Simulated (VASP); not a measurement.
A convergence study with VASP on CrAs (space group P6_3/mmc): one setting is varied, all else stays as given below, so the limit is that of these other settings.

```
CELL_PARAMETERS angstrom
      3.60838     0.00000     0.00000
     -1.80419     3.12495     0.00000
      0.00000     0.00000     5.93228
ATOMIC_POSITIONS crystal
  Cr 0.00000 0.00000 0.00000
  Cr 0.00000 0.00000 0.50000
  As 0.33333 0.66667 0.25000
  As 0.66667 0.33333 0.75000
```

Level of theory: PBEsol GGA, VASP's PBE PAW potentials (set 64) (plane waves; VASP). The tightest run used: 550 eV cut-off, 19×19×10 Γ-centred mesh, first-order Methfessel-Paxton smearing of 0.10 eV, potentials Cr_pv As.

Other spin orders were not tried in this run.

| setting | E (eV/atom) | pressure (GPa) | moment (μB) | irreducible k-points |
|---|---|---|---|---|
| 1×1×1 mesh | -4.7164 | 0.01 | 3.645 | 1 |
| 2×2×1 mesh | -7.6903 | -9.35 | 5.500 | 2 |
| 3×3×2 mesh | -7.7436 | -6.02 | 5.556 | 6 |
| 4×4×2 mesh | -7.7829 | -6.39 | 5.564 | 8 |
| 5×5×3 mesh | -7.7823 | -7.11 | 5.395 | 10 |
| 6×6×3 mesh | -7.7739 | -7.43 | 5.320 | 14 |
| 7×7×4 mesh | -7.7720 | -6.68 | 5.436 | 24 |
| 8×8×4 mesh | -7.7721 | -6.99 | 5.375 | 30 |
| 9×9×5 mesh | -7.7721 | -8.20 | 5.134 | 36 |

These are the cheaper rows. Estimate the results at 19×19×10 mesh, and how far the last row shown lies from them.

| quantity | tightest run | last row shown is off by |
|---|---|---|
| E (eV/atom) | -7.7736 | 0.0015 |
| pressure (GPa) | -7.73 | -0.46 |
| moment (μB) | 5.231 | -0.097 |

The structure comes from a computed database's CrAs entry (P6_3/mmc); how it stands against other phases isn't given here. The cell was not relaxed at this level.
